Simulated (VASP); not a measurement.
A convergence study with VASP on Li (space group Im-3m): a few settings are varied, all else stays as given below, so the limit is that of these other settings.

```yaml
crystal:
  lattice:
    - [-1.75023, 1.75023, 1.75023]
    - [1.75023, -1.75023, 1.75023]
    - [1.75023, 1.75023, -1.75023]
  atoms:
    - { symbol: Li, position: [0.00000, 0.00000, 0.00000] }
```

The numbers are results of PBEsol GGA, VASP's PBE PAW potentials (set 64) (plane waves; VASP), not measurements. The last row used: 400 eV cut-off, 13×13×13 Γ-centred mesh, Gaussian smearing of 0.10 eV, potentials Li_sv.

```
setting      pressure (GPa)  irreducible k-points
-----------  --------------  --------------------
NBANDS = 2            -3.90                    84
NBANDS = 3            -3.89                    84
NBANDS = 4            -3.90                    84
NBANDS = 5            -3.90                    84
NBANDS = 6            -3.90                    84
NBANDS = 8            -3.90                    84
NBANDS = 12           -3.91                    84
NBANDS = 18           -3.91                    84
NBANDS = 34           -3.90                    84
```

VASP warned of too few bands at NBANDS = 2.

Left out are rungs that failed or repeat a setting and relaxations that didn't move; long series are thinned to 24 rows.

The structure is a typed Li crystal (space group no. 229). The cell was not relaxed at this level. The 400 eV cut-off is low for Li_sv, so the pressures hold a large Pulay stress: they show the effect of the band count, not the true pressure of this cell.
